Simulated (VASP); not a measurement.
These are LDA (Ceperley-Alder, Perdew-Zunger), VASP's LDA PAW potentials (set 64) (plane waves; VASP) values and carry that method's errors.

VASP input:

File KPOINTS:
```
Automatic mesh
0
gamma
 6 6 2
0 0 0
```

### POSCAR
```
SnS2
1
    3.6499927793     0.0000000000     0.0000000000
   -1.8249963897     3.1609860014    -0.0000000000
    0.0000000000     0.0000000000    11.2113242003
Sn S
2 4
Direct
  0.3333330000   0.6666670000   0.6250843962
  0.6666670000   0.3333330000   0.1250843962
  0.6666670000   0.3333330000   0.7550026794
  0.3333330000   0.6666670000   0.2550026794
  0.0000000000   0.0000000000   0.9949129244
  0.0000000000   0.0000000000   0.4949129244
```

### INCAR
```
# general
SYSTEM  = SnS2
PREC    = Accurate
ENCUT   = 400
LREAL   = .False.   # projection in real space or not
LASPH   = .True.

# electronic loop
EDIFF   = 1E-6   # SCF stop (eV)
NELM    = 100
ALGO    = Normal   # blocked Davidson
LMAXMIX = 4

# smearing
ISMEAR  = 0   # Gaussian
SIGMA   = 0.05

# ions
IBRION  = 2
NSW     = 60
ISIF    = 3
EDIFFG  = -0.02

# output
LWAVE   = .False.
LCHARG  = .False.
```

POTCAR, in this order: Sn_d S (LDA.64 set). Program: vasp_std.

Question: What will the output report for the number of irreducible k-points (NKPTS), number of bands (NBANDS), largest plane-wave count, number of space-group operations, FFT grid (NGX, NGY, NGZ)?

Answer: 
The number of irreducible k-points (NKPTS) comes out as 14 and the number of bands (NBANDS) comes out as 31. The largest plane-wave count is 2366. The number of space-group operations is 12. The FFT grid (NGX, NGY, NGZ) is 24 × 24 × 80.

The structure comes from a computed database's SnS2 entry (P6_3mc); how it stands against other phases isn't given here. This run relaxes it. Symmetry was kept, so distortions that lower it aren't found. The start is the result of an earlier pass.
